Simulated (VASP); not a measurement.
These are PBE GGA, VASP's PBE PAW potentials (set 64) (plane waves; VASP 6.6.1) values and carry that method's errors.

VASP ran on this input.

### INCAR
```
SYSTEM = Ni3Fe(111) slab
PREC = Normal
ENCUT = 400
EDIFF = 1E-6
NELM = 100
ALGO = Normal
LREAL = Auto
LASPH = .TRUE.
ISMEAR = 1
SIGMA = 0.1
GGA = PE
LMAXMIX = 4
ISPIN = 2
MAGMOM = 3.0 3.0 3.0 3.0 3.0 3.0 3.0 0.7 0.7 0.7 0.7 0.7 0.7 0.7 0.7 0.7 0.7 0.7 0.7 0.7 0.7 0.7 0.7 0.7 0.7 0.7 0.7 0.7
LORBIT = 11
LWAVE = .FALSE.
LCHARG = .FALSE.
NELMIN = 4
LDIPOL = .TRUE.
IDIPOL = 3
DIPOL = 0.5 0.5 0.5
LVHAR = .TRUE.
```

KPOINTS:
```
Automatic mesh
0
Gamma
7 7 1
0 0 0
```

POSCAR:
```
Ni3Fe(111) slab
1
    5.0112704184     0.0000000000     0.0000000000
   -2.5056352092     4.3398873212     0.0000000000
    0.0000000000     0.0000000000    29.2934478694
Fe Ni
7 21
Direct
  0.0000000000   0.0000000000   0.2909580222
  0.3333330000   0.6666670000   0.3585773250
  0.6666670000   0.3333330000   0.4300898842
  0.0000000000   0.0000000000   0.5000000000
  0.3333330000   0.6666670000   0.5699101158
  0.6666670000   0.3333330000   0.6414226750
  0.0000000000   0.0000000000   0.7090419778
  0.4982140313   0.5017859687   0.2911489474
  0.4982140313   0.9964280625   0.2911489474
  0.0035719375   0.5017859687   0.2911489474
  0.8331058333   0.1668941667   0.3599923060
  0.8331058333   0.6662126666   0.3599923060
  0.3337873334   0.1668941667   0.3599923060
  0.1663709728   0.8336290272   0.4302397699
  0.1663709728   0.3327409457   0.4302397699
  0.6672590543   0.8336290272   0.4302397699
  0.5000000000   0.5000000000   0.5000000000
  0.5000000000   0.0000000000   0.5000000000
  0.0000000000   0.5000000000   0.5000000000
  0.8336290272   0.1663709728   0.5697602301
  0.8336290272   0.6672590543   0.5697602301
  0.3327409457   0.1663709728   0.5697602301
  0.1668941667   0.8331058333   0.6400076940
  0.1668941667   0.3337873334   0.6400076940
  0.6662126666   0.8331058333   0.6400076940
  0.5017859687   0.4982140313   0.7088510526
  0.5017859687   0.0035719375   0.7088510526
  0.9964280625   0.4982140313   0.7088510526
```

POTCAR, in this order: Fe Ni (PBE.64 set). Program: vasp_std. Read from the step before: WAVECAR.

Output

File OUTCAR:
```
 ion  position               nearest neighbor table
   1  0.000  0.000  0.291-  12 2.49  13 2.49  11 2.49  10 2.51   8 2.51   8 2.51  10 2.51   9 2.51
                             9 2.51
   2  0.333  0.667  0.359-   9 2.44  10 2.44   8 2.44  11 2.51  13 2.51  13 2.51  11 2.51  12 2.51
                            12 2.51  14 2.55  15 2.55  16 2.55
   3  0.667  0.333  0.430-  16 2.51  14 2.51  14 2.51  16 2.51  15 2.51  15 2.51  18 2.51  19 2.51
                            17 2.51  11 2.51  12 2.51  13 2.51
   4  0.000  0.000  0.500-  15 2.50  21 2.50  16 2.50  22 2.50  14 2.50  20 2.50  19 2.51  17 2.51
                            19 2.51  17 2.51  18 2.51  18 2.51
   5  0.333  0.667  0.570-  22 2.51  20 2.51  20 2.51  22 2.51  21 2.51  21 2.51  18 2.51  19 2.51
                            17 2.51  23 2.51  24 2.51  25 2.51
   6  0.667  0.333  0.641-  27 2.44  28 2.44  26 2.44  23 2.51  25 2.51  25 2.51  23 2.51  24 2.51
                            24 2.51  20 2.55  21 2.55  22 2.55
   7  0.000  0.000  0.709-  24 2.49  25 2.49  23 2.49  28 2.51  26 2.51  26 2.51  28 2.51  27 2.51
                            27 2.51
   8  0.498  0.502  0.291-   2 2.44   9 2.48  10 2.48  13 2.49  12 2.49   1 2.51   1 2.51   9 2.53
                            10 2.53
   9  0.498  0.996  0.291-   2 2.44   8 2.48  10 2.48  11 2.49  13 2.49   1 2.51   1 2.51  10 2.53
                             8 2.53
  10  0.004  0.502  0.291-   2 2.44   9 2.48   8 2.48  11 2.49  12 2.49   1 2.51   1 2.51   9 2.53
                             8 2.53
  11  0.833  0.167  0.360-  10 2.49   9 2.49   1 2.49  12 2.50  13 2.50   2 2.51   2 2.51  12 2.51
                            13 2.51   3 2.51  16 2.52  15 2.52
  12  0.833  0.666  0.360-   8 2.49  10 2.49   1 2.49  11 2.50  13 2.50   2 2.51   2 2.51  13 2.51
                            11 2.51   3 2.51  16 2.52  14 2.52
...
```

### OSZICAR
```
       N       E                     dE             d eps       ncg     rms          rms(c)
DAV:   1    -0.169566591394E+03   -0.16957E+03   -0.53175E-07  3322   0.793E-03    0.685E-03
DAV:   2    -0.169566616984E+03   -0.25590E-04   -0.66515E-05  5956   0.944E-02    0.737E-02
DAV:   3    -0.169566588275E+03    0.28709E-04   -0.54749E-05  5767   0.857E-02    0.578E-03
DAV:   4    -0.169566591037E+03   -0.27613E-05   -0.19680E-07  3266   0.701E-03    0.250E-03
DAV:   5    -0.169566591177E+03   -0.14015E-06   -0.12482E-07  3181   0.423E-03
   1 F= -.16956659E+03 E0= -.16956780E+03  d E =0.361619E-02  mag=    33.7714
```

OUTCAR:
```
------------------------ aborting loop because EDIFF is reached ----------------------------------------
  FORCE on cell =-STRESS in cart. coord.  units (eV):
  Direction    XX          YY          ZZ          XY          YZ          ZX
  --------------------------------------------------------------------------------------
  Total       -6.8661589     -6.8661584     -3.1441107      0.0000000      0.0000000      0.0000000
  in kB      -17.2674278    -17.2674265     -7.9069979      0.0000000      0.0000000      0.0000000
  external PRESSURE =     -14.1472841 kB  Pullay stress =       0.0000000 kB
  volume of cell :      637.08
      direct lattice vectors                 reciprocal lattice vectors
     5.011270418  0.000000000  0.000000000     0.199550197  0.115210364  0.000000000
    -2.505635209  4.339887321  0.000000000     0.000000000  0.230420729  0.000000000
     0.000000000  0.000000000 29.293447869     0.000000000  0.000000000  0.034137327
 POSITION                                       TOTAL-FORCE (eV/Angst)
 -----------------------------------------------------------------------------------
      0.00000      0.00000      8.52316        -0.000000     -0.000000      0.082175
     -0.00000      2.89326     10.50397        -0.000000     -0.000000      0.002499
      2.50564      1.44663     12.59882        -0.000000     -0.000000     -0.018895
      0.00000      0.00000     14.64672        -0.000000     -0.000000      0.000000
     -0.00000      2.89326     16.69463        -0.000000     -0.000000      0.018895
      2.50564      1.44663     18.78948        -0.000000     -0.000000     -0.002499
      0.00000      0.00000     20.77028        -0.000000     -0.000000     -0.082175
      1.23939      2.17769      8.52876         0.029749     -0.017175     -0.005413
      0.00000      4.32439      8.52876         0.000000      0.034351     -0.005413
     -1.23939      2.17769      8.52876        -0.029749     -0.017175     -0.005413
      3.75674      0.72430     10.54542         0.002377     -0.001372      0.090505
      2.50563      2.89129     10.54542        -0.000000      0.002744      0.090505
      1.25452      0.72430     10.54542        -0.002377     -0.001372      0.090505
     -1.25504      3.61786     12.60321         0.019368     -0.011182     -0.080998
      0.00000      1.44406     12.60321         0.000000      0.022364     -0.080998
      1.25505      3.61786     12.60321        -0.019368     -0.011182     -0.080998
      1.25282      2.16994     14.64672        -0.000000     -0.000000      0.000000
      2.50564      0.00000     14.64672        -0.000000     -0.000000      0.000000
     -1.25282      2.16994     14.64672        -0.000000     -0.000000      0.000000
      3.76068      0.72203     16.69024        -0.019368      0.011182      0.080998
      2.50563      2.89583     16.69024        -0.000000     -0.022364      0.080998
      1.25059      0.72203     16.69024         0.019368      0.011182      0.080998
     -1.25111      3.61559     18.74803        -0.002377      0.001372     -0.090505
      0.00000      1.44860     18.74803        -0.000000     -0.002744     -0.090505
      1.25111      3.61559     18.74803         0.002377      0.001372     -0.090505
      1.26624      2.16219     20.76469        -0.029749      0.017175      0.005413
      2.50564      0.01550     20.76469        -0.000000     -0.034351      0.005413
      3.74503      2.16219     20.76469         0.029749      0.017175      0.005413
 -----------------------------------------------------------------------------------
    total drift:                                0.000000      0.000000      0.000000
  FREE ENERGIE OF THE ION-ELECTRON SYSTEM (eV)
  ---------------------------------------------------
  free  energy   TOTEN  =      -169.5665911767 eV

  energy  without entropy=     -169.5702073695  energy(sigma->0) =     -169.56779657

 total charge

# of ion       s       p       d       tot
------------------------------------------
    1        0.469   0.395   6.089   6.954
    2        0.472   0.503   6.126   7.101
    3        0.476   0.500   6.111   7.087
    4        0.474   0.504   6.115   7.092
    5        0.476   0.500   6.111   7.087
    6        0.472   0.503   6.126   7.101
    7        0.469   0.395   6.089   6.954
    8        0.501   0.400   8.315   9.215
    9        0.501   0.400   8.315   9.215
   10        0.501   0.400   8.315   9.215
   11        0.502   0.509   8.324   9.335
   12        0.502   0.509   8.324   9.335
   13        0.502   0.509   8.324   9.335
   14        0.504   0.506   8.315   9.325
   15        0.504   0.506   8.315   9.325
   16        0.504   0.506   8.315   9.325
   17        0.504   0.511   8.319   9.334
   18        0.504   0.511   8.319   9.334
   19        0.504   0.511   8.319   9.334
   20        0.504   0.506   8.315   9.325
   21        0.504   0.506   8.315   9.325
   22        0.504   0.506   8.315   9.325
   23        0.502   0.509   8.324   9.335
   24        0.502   0.509   8.324   9.335
   25        0.502   0.509   8.324   9.335
   26        0.501   0.400   8.315   9.215
   27        0.501   0.400   8.315   9.215
   28        0.501   0.400   8.315   9.215
--------------------------------------------------
tot         13.859  13.322 217.444 244.625

 magnetization (x)

# of ion       s       p       d       tot
------------------------------------------
    1        0.015  -0.007   2.956   2.965
    2        0.010  -0.002   2.890   2.898
    3        0.013  -0.000   2.896   2.909
    4        0.010  -0.003   2.894   2.902
    5        0.013  -0.000   2.896   2.909
    6        0.010  -0.002   2.890   2.898
    7        0.015  -0.007   2.956   2.965
    8       -0.017  -0.043   0.688   0.628
    9       -0.017  -0.043   0.688   0.628
   10       -0.017  -0.043   0.688   0.628
   11       -0.018  -0.047   0.731   0.666
   12       -0.018  -0.047   0.731   0.666
   13       -0.018  -0.047   0.731   0.666
   14       -0.014  -0.043   0.709   0.652
   15       -0.014  -0.043   0.709   0.652
   16       -0.014  -0.043   0.709   0.652
   17       -0.017  -0.046   0.716   0.653
   18       -0.017  -0.046   0.716   0.653
   19       -0.017  -0.046   0.716   0.653
   20       -0.014  -0.043   0.709   0.652
   21       -0.014  -0.043   0.709   0.652
...
```
(Selected blocks of OUTCAR.)

The run did not end as a converged relaxation.

The cell is a thin slab with vacuum, built from Ni3Fe (L1_2): (111) face.
